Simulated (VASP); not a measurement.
Data:

```
BaTiO3
1.0
    3.94177     0.00000     0.00000
    0.00000     3.94177     0.00000
    0.00000     0.00000     3.97922
Ba Ti O
1 1 3
Cartesian
  0.00000   0.00000   3.97362
  1.97089   1.97089   2.03183
  1.97089   1.97089   3.90291
  0.00000   1.97089   1.93784
  1.97089   0.00000   1.93784
```

These are PBEsol GGA, VASP's PBE PAW potentials (set 64) (plane waves; VASP) values and carry that method's errors. Numerical set-up: 620 eV cut-off, 6×6×6 Γ-centred mesh, Gaussian smearing of 0.050 eV, potentials Ba_sv Ti_sv O.

Energy and stress use the plane-wave basis of the starting cell, which is already compressed, at about 5 GPa.

### Question
The ions, cell shape and volume at an external pressure of 10.0 GPa are relaxed. Predict the relaxed structure.

### Answer

```
BaTiO3
1.0
    3.91575     0.00000     0.00000
    0.00000     3.91575     0.00000
    0.00000     0.00000     3.92266
Ba Ti O
1 1 3
Direct
  0.00000   0.00000   0.99559
  0.50000   0.50000   0.50249
  0.50000   0.50000   0.98732
  0.00000   0.50000   0.48931
  0.50000   0.00000   0.48931
```
Space group P4mm (99), at a tolerance of 0.03 Å. The small polar distortion that is left isn't converged: the run stopped once forces fell below 0.02 eV/Å, and those that remain still push Ti back towards the centre of its oxygen cage. The cell is close to cubic.

### Question
How do energy and volume change from the first to the last step?

### Answer
The energy (σ→0) changes by +15.5 meV/atom and the volume by -2.7 %, in 11 ionic steps.

The compound is BaTiO3 in the tetragonal perovskite structure. This run relaxes it under an external pressure of 10 GPa. Symmetry was kept, so distortions that lower it aren't found.
